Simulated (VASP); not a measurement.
## Gap of AsN, level by level

How does the gap of AsN depend on the functional? The levels: PBE, LDA, PBEsol, r2SCAN, TB-mBJ, HSE06, LAK, HSEsol and PBE + SOC. The cell is invented: it takes the structure of a Materials Project entry for AsP (space group 160 there), with some of its atoms replaced by other elements, volume scaled by an estimate. It may not be a known or stable phase. LASPH is on for some levels and off for others; the table marks which.

Method: PBE; plane waves and PAW (As, N), in the first sound run; inputs show where later runs differ, in VASP 6.6.1.

## Step 1: The starting structure

Before any relaxation, the start is as follows. The structure is trigonal, space group R3m (No. 160). Conventional cell: a = 3.336 Å, b = 3.336 Å, c = 9.032 Å, α = 90.00°, β = 90.00°, γ = 120.00°. As has 3 N at 2.22 Å nearest. Nearest to N lie 3 As at 2.22 Å. It derives from AsP. it takes the structure of a Materials Project entry for AsP (space group 160 there), with some of its atoms replaced by other elements, volume scaled by an estimate. Farther neighbours and most contacts between anions are not listed.

Structure file:

```
As N
1.0
     1.66780    0.96291    3.01067
    -1.66780    0.96291    3.01067
     0.00000   -1.92581    3.01067
As N
1 1
Direct
  0.22748 0.22748 0.22748
  0.77252 0.77252 0.77252
```

## Step 2: Rough relaxation of the start cell

The start is only an estimate, so a cheap relaxation brings it near a minimum before any careful run. PBE, the usual starting point, adds the gradient of the density.

The input, INCAR:

```
SYSTEM = AsN
PREC = Normal
ENCUT = 520
EDIFF = 1E-05
NELM = 60
ISMEAR = -1
SIGMA = 0.05
LREAL = .FALSE.
ALGO = Fast
GGA = PE
NBANDS = 11
LORBIT = 11
LWAVE = .FALSE.
LCHARG = .FALSE.
KPAR = 4
IBRION = 2
NSW = 40
ISIF = 3
EDIFFG = -0.04
```

The input, POSCAR:

```
AsN
1.0
    1.6678000000      0.9629050000      3.0106720000
   -1.6678000000      0.9629050000      3.0106720000
    0.0000000000     -1.9258100000      3.0106720000
As N
1 1
Direct
    0.2274770000      0.2274770000      0.2274770000
    0.7725230000      0.7725230000      0.7725230000
```

The input, KPOINTS:

```
Automatic mesh
0
Gamma
6 6 6
0 0 0
```

PAW data sets: As and N (PBE family, release 64).

The run is started by

```console
$ mpirun -np 4 vasp_std
```

Log:

```text
[banner, memory and clock lines left out]
running    4 mpi-ranks, on    1 nodes
 distrk:  each k-point on    1 cores,    4 groups
 distr:  one band on    1 cores,    1 groups

 POSCAR found type information on POSCAR AsN
 POSCAR found :  2 types and       2 ions
 LDA part: xc-table for (Slater+PW92), standard interpolation
 POSCAR, INCAR and KPOINTS ok, starting setup
 FFT: planning ... GRIDC
 FFT: planning ... GRID_SOFT
 FFT: planning ... GRID
 WAVECAR not read
 entering main loop
       N       E                     dE             d eps       ncg     rms          rms(c)
DAV:   1     0.262874064344E+02    0.26287E+02   -0.50225E+03   712   0.811E+02
DAV:   2    -0.110347573119E+02   -0.37322E+02   -0.36012E+02   939   0.145E+02
DAV:   3    -0.125588001171E+02   -0.15240E+01   -0.15198E+01   872   0.302E+01
DAV:   4    -0.125647987801E+02   -0.59987E-02   -0.59979E-02   779   0.212E+00
DAV:   5    -0.125648180791E+02   -0.19299E-04   -0.19299E-04   854   0.118E-01    0.746E+00
RMM:   6    -0.115828241078E+02    0.98199E+00   -0.27696E+00   704   0.943E+00    0.464E+00
RMM:   7    -0.112367387512E+02    0.34609E+00   -0.33073E-01   704   0.518E+00    0.186E+00
RMM:   8    -0.112341484670E+02    0.25903E-02   -0.72564E-02   704   0.217E+00    0.618E-01
RMM:   9    -0.112277554938E+02    0.63930E-02   -0.70626E-03   704   0.884E-01    0.115E-01
RMM:  10    -0.112278608391E+02   -0.10535E-03   -0.12586E-03   704   0.232E-01    0.575E-02
RMM:  11    -0.112278078410E+02    0.52998E-04   -0.11727E-04   704   0.929E-02    0.255E-02
RMM:  12    -0.112278023293E+02    0.55117E-05   -0.12196E-05   525   0.282E-02
   1 F= -.11227802E+02 E0= -.11227171E+02  d E =-.112278E+02
 curvature:   0.00 expect dE= 0.000E+00 dE for cont linesearch  0.000E+00
 trial: gam= 0.00000 g(F)=  0.241E+00 g(S)=  0.576E+00 ort = 0.000E+00 (trialstep = 0.100E+01)
 search vector abs. value=  0.817E+00
 bond charge predicted
       N       E                     dE             d eps       ncg     rms          rms(c)
DAV:   1    -0.122871932035E+02   -0.10594E+01   -0.53073E+01   716   0.602E+01    0.664E+00
RMM:   2    -0.115501805060E+02    0.73701E+00   -0.16578E+00   704   0.104E+01    0.260E+00
RMM:   3    -0.114478899398E+02    0.10229E+00   -0.13932E-01   704   0.462E+00    0.140E+00
RMM:   4    -0.114056056947E+02    0.42284E-01   -0.84070E-02   704   0.206E+00    0.279E-01
RMM:   5    -0.114052537475E+02    0.35195E-03   -0.56114E-03   704   0.755E-01    0.192E-01
RMM:   6    -0.114052237967E+02    0.29951E-04   -0.50502E-04   704   0.200E-01    0.900E-02
RMM:   7    -0.114052091189E+02    0.14678E-04   -0.84883E-05   704   0.114E-01    0.182E-02
RMM:   8    -0.114052088691E+02    0.24981E-06   -0.22155E-05   585   0.380E-02
   2 F= -.11405209E+02 E0= -.11404607E+02  d E =-.177407E+00
[... from here on, the cycles between the ionic steps are left out ...]
   3 F= -.11513868E+02 E0= -.11513266E+02  d E =-.286065E+00
   4 F= -.11513914E+02 E0= -.11513313E+02  d E =-.286111E+00
   5 F= -.11548243E+02 E0= -.11547057E+02  d E =-.343291E-01
   6 F= -.11577495E+02 E0= -.11576321E+02  d E =-.635814E-01
   7 F= -.11599850E+02 E0= -.11598849E+02  d E =-.223546E-01
   8 F= -.11632361E+02 E0= -.11631334E+02  d E =-.548662E-01
   9 F= -.11668243E+02 E0= -.11667144E+02  d E =-.358818E-01
  10 F= -.11695227E+02 E0= -.11693697E+02  d E =-.628653E-01
  11 F= -.11695320E+02 E0= -.11693810E+02  d E =-.629588E-01
  12 F= -.11697187E+02 E0= -.11695618E+02  d E =-.186684E-02
  13 F= -.11697340E+02 E0= -.11695700E+02  d E =-.202019E-02
  14 F= -.11697485E+02 E0= -.11695872E+02  d E =-.216457E-02
 curvature:  -1.87 expect dE=-0.579E-02 dE for cont linesearch -0.516E-05
 trial: gam= 0.65347 g(F)=  0.281E-02 g(S)=  0.275E-03 ort =-0.166E-03 (trialstep = 0.917E+00)
 search vector abs. value=  0.714E-02
 bond charge predicted
       N       E                     dE             d eps       ncg     rms          rms(c)
DAV:   1    -0.117027993106E+02   -0.53160E-02   -0.62480E-01   710   0.580E+00    0.403E-01
RMM:   2    -0.116996399418E+02    0.31594E-02   -0.88831E-03   704   0.783E-01    0.133E-01
RMM:   3    -0.116989512993E+02    0.68864E-03   -0.84362E-04   704   0.265E-01    0.787E-02
RMM:   4    -0.116987420345E+02    0.20926E-03   -0.63365E-04   704   0.168E-01    0.243E-02
RMM:   5    -0.116987475196E+02   -0.54851E-05   -0.44223E-05   699   0.629E-02
  15 F= -.11698748E+02 E0= -.11697084E+02  d E =-.126289E-02
 trial-energy change:   -0.001263  1 .order   -0.001261   -0.002733    0.000211
 step:   0.8508(harm=  0.8508)  dis= 0.00913  next Energy=   -11.698753 (dE=-0.127E-02)
 reached required accuracy - stopping structural energy minimisation
```

Wall time 11 s (4 MPI ranks of Intel Xeon Platinum 8488C (Sapphire Rapids), shared host); peak memory 0.56 GiB; 39 s of CPU time.

Lines that name or quote the potential files are left out of all logs, and their timing lines are given in words.

OUTCAR, selected parts (step 2):

```text
ion  position               nearest neighbor table
   1  0.227  0.227  0.227-   2 2.22   2 2.22   2 2.22
   2  0.773  0.773  0.773-   1 2.22   1 2.22   1 2.22

  LATTYP: Found a trigonal (rhomboedric) cell.
 ALAT       =     3.5739178461
 COS(alpha) =     0.5644591120

 Subroutine GETGRP returns: Found  6 space group operations
 (whereof  6 operations were pure point group operations)

The static configuration has the point symmetry C_3v.

 Found     32 irreducible k-points:

   k-points           NKPTS =     32   k-points in BZ     NKDIM =     32   number of bands    NBANDS=     11

   dimension x,y,z NGX =    20 NGY =   20 NGZ =   20
   dimension x,y,z NGXF=    40 NGYF=   40 NGZF=   40

   ENCUT  =  520.0 eV  38.22 Ry    6.18 a.u.   6.65  6.65  6.65*2*pi/ulx,y,z

   NELECT =      10.0000    total number of electrons

 k-points in reciprocal lattice and weights: Automatic mesh
   0.00000000  0.00000000  0.00000000       0.005
   0.16666667 -0.00000000 -0.00000000       0.028
   0.33333333 -0.00000000  0.00000000       0.028
   0.50000000 -0.00000000  0.00000000       0.014
   0.16666667  0.16666667  0.00000000       0.028
   0.33333333  0.16666667  0.00000000       0.056
   0.50000000  0.16666667 -0.00000000       0.056
  -0.33333333  0.16666667 -0.00000000       0.056
  -0.16666667  0.16666667  0.00000000       0.028
[...]
-0.33333333  0.50000000  0.33333333       0.028
   0.50000000  0.50000000  0.50000000       0.005

 average (electrostatic) potential at core
       1 -50.6839       2 -64.2381

 E-fermi :   5.3727

 k-point     1 :       0.0000    0.0000    0.0000
  band No.  band energies     occupation
      1     -13.4398      2.00000
      2      -2.3799      2.00000
      3       2.2881      2.00000
      4       2.4473      2.00000
      5       2.4473      2.00000
      6       7.1698      0.00000
      7      10.3315      0.00000
      8      10.3315      0.00000
      9      15.3533      0.00000
     10      18.4327      0.00000
    ...

 k-point     2 :       0.1667   -0.0000   -0.0000
  band No.  band energies     occupation
      1     -12.9584      2.00000
      2      -2.7183      2.00000
      3       0.8485      2.00000
      4       1.9554      2.00000
      5       2.8463      2.00000
      6       7.9031      0.00000
      7       9.4299      0.00000
      8      10.5872      0.00000
      9      14.1579      0.00000
     10      16.7041      0.00000
    ...

 k-point     3 :       0.3333   -0.0000    0.0000
  band No.  band energies     occupation
      1     -11.6398      2.00000
      2      -4.7342      2.00000
      3       0.3262      2.00000
      4       1.1517      2.00000
      5       3.7230      2.00000
      6       6.0805      0.00000
      7       9.3343      0.00000
      8      10.5669      0.00000
      9      13.9469      0.00000
     10      15.9791      0.00000
    ...

  Total        0.0484614      0.0484614      0.0052628      0.0000000      0.0000000      0.0000000
  in kB        2.6493948      2.6493958      0.2877173      0.0000000      0.0000000      0.0000000
  external PRESSURE =       1.8621693 kB  Pullay stress =       0.0000000 kB

  energy-cutoff  :      520.00
  volume of cell :       29.31
      direct lattice vectors                 reciprocal lattice vectors
     1.511439865  0.872630373  3.703286752     0.330810383  0.190993428  0.090010133
    -1.511439865  0.872630373  3.703286752    -0.330810383  0.190993428  0.090010133
    -0.000000000 -1.745260747  3.703286752     0.000000000 -0.381986857  0.090010133

 POSITION                                       TOTAL-FORCE (eV/Angst)
 -----------------------------------------------------------------------------------
     -0.00000      0.00000      2.32845        -0.000000     -0.000000      0.013469
     -0.00000      0.00000      8.78141         0.000000      0.000000     -0.013469
 -----------------------------------------------------------------------------------
    total drift:                                0.000000      0.000010      0.003315

  FREE ENERGIE OF THE ION-ELECTRON SYSTEM (eV)
  ---------------------------------------------------
  free  energy   TOTEN  =       -11.6987475196 eV

  energy  without entropy=      -11.6954208345  energy(sigma->0) =      -11.69708418

 reached required accuracy - stopping structural energy minimisation

 total charge
# of ion       s       p       d       tot
------------------------------------------
    1        1.308   1.270   0.113   2.692
    2        1.300   2.311   0.000   3.611
--------------------------------------------------
tot          2.609   3.582   0.113   6.303

[... 3 further parts left out ...]
```

CONTCAR:

```
AsN
   1.00000000000000
     1.5114398648476066    0.8726303734838460    3.7032867518177017
    -1.5114398648476066    0.8726303734838460    3.7032867518177017
    -0.0000000000000000   -1.7452607469676920    3.7032867518177017
  As              N
     1     1
Direct
     0.2095845237971177    0.2095845237971177    0.2095845237971177
     0.7904154762028823    0.7904154762028823    0.7904154762028823
```

The k-mesh is coarse for a metal. The bonds form layers, held to each other by dispersion, which PBE lacks, so the spacing between them is unreliable. This relaxation is a rough one on cheap settings, only to bring the start near its minimum. The run keeps the 6 symmetry operations of its start, so it cannot find a distortion of lower symmetry.

The steps of the relaxation:

```
step  energy less that of the first step (eV)  largest force (eV/Å)  pressure (GPa)  volume (Å³)
   1                                   0.0000                1.5803          -15.46        29.01
   2                                  -0.1774                0.4681           18.54        23.52
   3                                  -0.2861                0.4898            2.14        25.39
   4                                  -0.2861                0.4606            2.59        25.32
   5                                  -0.3204                0.1933            2.39        25.74
   6                                  -0.3497                0.5025            2.82        26.64
   7                                  -0.3720                0.4150            0.87        27.23
   8                                  -0.4046                0.1457           -3.61        29.03
   9                                  -0.4404                0.0858           -1.97        28.91
  10                                  -0.4674                0.0821            1.25        28.59
  11                                  -0.4675                0.0699            1.08        28.61
  12                                  -0.4694                0.1338            0.38        28.91
  13                                  -0.4695                0.1946           -0.28        29.20
  14                                  -0.4697                0.1708           -0.03        29.09
  15                                  -0.4709                0.0135            0.19        29.31
```

```
     cell as run  before  after   change
           a (Å)   3.574  4.094  +14.6 %
           b (Å)   3.574  4.094  +14.6 %
           c (Å)   3.574  4.094  +14.6 %
           α (°)   55.64  43.33  -22.1 %
           β (°)   55.64  43.33  -22.1 %
           γ (°)   55.64  43.33  -22.1 %
volume (Å³/atom)   14.50  14.65   +1.0 %
```

The atoms that moved most (Å, as changes of fractional coordinates times the final cell):

```csv
atom,dx,dy,dz,length
As1,0.000,0.000,-0.199,0.199
N2,0.000,0.000,0.199,0.199
```

Final coordinates:

```xyz
2
Lattice="1.5114 0.8726 3.7033 -1.5114 0.8726 3.7033 0.0000 -1.7453 3.7033" Properties=species:S:1:pos:R:3 pbc="T T T"
As    0.0000    0.0000    2.3285
N     0.0000    0.0000    8.7814
```

This step gave:

```
electrons                       : 10
bands                           : 11
irreducible k-points            : 32
symmetry operations             : 6
free energy (TOTEN)             : -11.70 eV
energy at zero smearing         : -11.70 eV
Fermi energy                    : 5.373 eV
pressure                        : 0.1862 GPa
metallic                        : yes
SCF cycles over all ionic steps : 94
```

It ends with a largest force of 0.013 eV/Å and a pressure of 0.19 GPa.

(Continued in part 2 of 6.)

[Lines on the potential files, build, host, timing and source positions are cut from VASP's logs without a mark.]

[Logs are printed without paths, hosts, clocks, repeated set-up lines and the standing remarks that a program may print on its own settings, such as how far it seeks lower states.]

[Hosts, paths, dates, database ids (printed as entryN), source tags and the programs' standing remarks are cut or masked in the printed files.]

[A measured line is paired with the nearest computed mode of its activity, which favours agreement.]

[In band tables of VASP the shares of atoms and orbitals are scaled to a sum of 1 inside the atoms' spheres.]
